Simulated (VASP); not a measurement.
Calculation: PBE GGA, VASP's PBE PAW potentials (set 64) (plane waves; VASP).

VASP ran on this input.

INCAR:
```
ALGO = Normal
EDIFF = 1E-6
EDIFFG = -0.02
ENCUT = 400
GGA = PE
IBRION = 2
ISIF = 3
ISMEAR = 1
LASPH = .True.
LCHARG = .False.
LMAXMIX = 4
LREAL = Auto
LWAVE = .False.
NELM = 100
NSW = 60
PREC = Accurate
SIGMA = 0.1
SYSTEM = Ga8Sb8
```

File KPOINTS:
```
Regular mesh
0
G
 4 4 4
0 0 0
```

**POSCAR**
```
Ga8Sb8
1.0
  0.0000000000   6.2152206972   6.2152206972
  6.2152206972   0.0000000000   6.2152206972
  6.2152206972   6.2152206972   0.0000000000
Ga Sb
8 8
Cartesian
  0.0000000000   0.0000000000   0.0000000000
  3.1076103486   3.1076103486   0.0000000000
  3.1076103486   0.0000000000   3.1076103486
  6.2152206972   3.1076103486   3.1076103486
  0.0000000000   3.1076103486   3.1076103486
  3.1076103486   6.2152206972   3.1076103486
  3.1076103486   3.1076103486   6.2152206972
  6.2152206972   6.2152206972   6.2152206972
  1.5538051743   1.5538051743   1.5538051743
  4.6614155229   4.6614155229   1.5538051743
  4.6614155229   1.5538051743   4.6614155229
  7.7690258715   4.6614155229   4.6614155229
  1.5538051743   4.6614155229   4.6614155229
  4.6614155229   7.7690258715   4.6614155229
  4.6614155229   4.6614155229   7.7690258715
  7.7690258715   7.7690258715   7.7690258715
```

POTCAR, in this order: Ga_d Sb (PBE.64 set). Program: vasp_std.

Output

**OSZICAR**
```
       N       E                     dE             d eps       ncg     rms          rms(c)
DAV:   1     0.122315216470E+04    0.12232E+04   -0.52261E+04  1422   0.178E+03
DAV:   2     0.150801632257E+03   -0.10724E+04   -0.10402E+04  1552   0.491E+02
DAV:   3    -0.428513172866E+02   -0.19365E+03   -0.18263E+03  1576   0.162E+02
DAV:   4    -0.585450080106E+02   -0.15694E+02   -0.15311E+02  1696   0.459E+01
DAV:   5    -0.592975998770E+02   -0.75259E+00   -0.74780E+00  1922   0.101E+01    0.874E+00
DAV:   6    -0.589977445683E+02    0.29986E+00   -0.77121E-01  2004   0.580E+00    0.507E+00
DAV:   7    -0.589157167546E+02    0.82028E-01   -0.36258E-01  1510   0.227E+00    0.795E-01
DAV:   8    -0.589241565483E+02   -0.84398E-02   -0.61126E-02  1524   0.168E+00    0.176E-01
DAV:   9    -0.589278050257E+02   -0.36485E-02   -0.12434E-02  1662   0.509E-01    0.764E-02
DAV:  10    -0.589282066568E+02   -0.40163E-03   -0.94235E-04  2042   0.141E-01    0.535E-02
DAV:  11    -0.589285452628E+02   -0.33861E-03   -0.96527E-04  1470   0.668E-02    0.391E-02
DAV:  12    -0.589285333825E+02    0.11880E-04   -0.12413E-04  1656   0.483E-02    0.107E-02
DAV:  13    -0.589285361656E+02   -0.27831E-05   -0.27616E-05  1264   0.125E-02    0.216E-03
DAV:  14    -0.589285392050E+02   -0.30395E-05   -0.28314E-06  1184   0.766E-03    0.200E-03
DAV:  15    -0.589285387486E+02    0.45641E-06   -0.22669E-07   826   0.275E-03
   1 F= -.58928539E+02 E0= -.58928199E+02  d E =-.589285E+02
```

OUTCAR:
```
------------------------ aborting loop because EDIFF is reached ----------------------------------------
  FORCE on cell =-STRESS in cart. coord.  units (eV):
  Direction    XX          YY          ZZ          XY          YZ          ZX
  --------------------------------------------------------------------------------------
  Total       -0.1264582     -0.1264582     -0.1264582     -0.0000000     -0.0000000      0.0000000
  in kB       -0.4219472     -0.4219472     -0.4219472     -0.0000000     -0.0000000      0.0000000
  external PRESSURE =      -0.4219472 kB  Pullay stress =       0.0000000 kB
  volume of cell :      480.18
      direct lattice vectors                 reciprocal lattice vectors
     0.000000000  6.215220697  6.215220697    -0.080447666  0.080447666  0.080447666
     6.215220697  0.000000000  6.215220697     0.080447666 -0.080447666  0.080447666
     6.215220697  6.215220697  0.000000000     0.080447666  0.080447666 -0.080447666
  FREE ENERGIE OF THE ION-ELECTRON SYSTEM (eV)
  ---------------------------------------------------
  free  energy   TOTEN  =       -58.9285387486 eV

  energy  without entropy=      -58.9275195514  energy(sigma->0) =      -58.92819902

 reached required accuracy - stopping structural energy minimisation
```
(Selected blocks of OUTCAR.)

OUTCAR:
```
 val. band max:        4.4001604761   @ k =   0.0000   0.0000   0.0000

 cond. band min:       4.7085468686   @ k =   0.0000   0.0000   0.0000


 Fermi energy:         4.4195907935

 k-point     1 :       0.0000    0.0000    0.0000
  band No.  band energies     occupation
      1     -10.5847      2.00000
      2     -10.5847      2.00000
      3     -10.5847      2.00000
      4     -10.5696      2.00000
      5     -10.5696      2.00000
      6     -10.5696      2.00000
      7     -10.5696      2.00000
      8     -10.5470      2.00000
      9     -10.5470      2.00000
     10     -10.5470      2.00000
     11     -10.5379      2.00000
     12     -10.5379      2.00000
     13     -10.5379      2.00000
     14     -10.5379      2.00000
     15     -10.5379      2.00000
     16     -10.5379      2.00000
     17     -10.5379      2.00000
     18     -10.5379      2.00000
     19     -10.5266      2.00000
     20     -10.5266      2.00000
     21     -10.5266      2.00000
     22     -10.5266      2.00000
     23     -10.5266      2.00000
     24     -10.5266      2.00000
     25     -10.5141      2.00000
     26     -10.5141      2.00000
     27     -10.5141      2.00000
     28     -10.5041      2.00000
     29     -10.5041      2.00000
     30     -10.5039      2.00000
     31     -10.5039      2.00000
     32     -10.5039      2.00000
     33     -10.5039      2.00000
     34     -10.5039      2.00000
     35     -10.5039      2.00000
     36     -10.5039      2.00000
     37     -10.5039      2.00000
     38     -10.5006      2.00000
     39     -10.5006      2.00000
     40     -10.5006      2.00000
     41      -6.7579      2.00000
     42      -5.2517      2.00000
     43      -5.2517      2.00000
     44      -5.2517      2.00000
     45      -5.2517      2.00000
     46      -4.4904      2.00000
     47      -4.4904      2.00000
     48      -4.4904      2.00000
     49      -2.2027      2.00000
     50      -2.2027      2.00000
     51      -2.2027      2.00000
...
```

Unless said otherwise, spin-orbit coupling is left out, though it shifts the bands of the heavy elements here.

The cell is a 2×2×2 supercell of zinc-blende GaSb, so states from other k-points of the primitive cell fold onto k = 0. PBE leaves it without a gap on this mesh: the "val. band max" and "cond. band min" printed above are not the edges of a band gap.
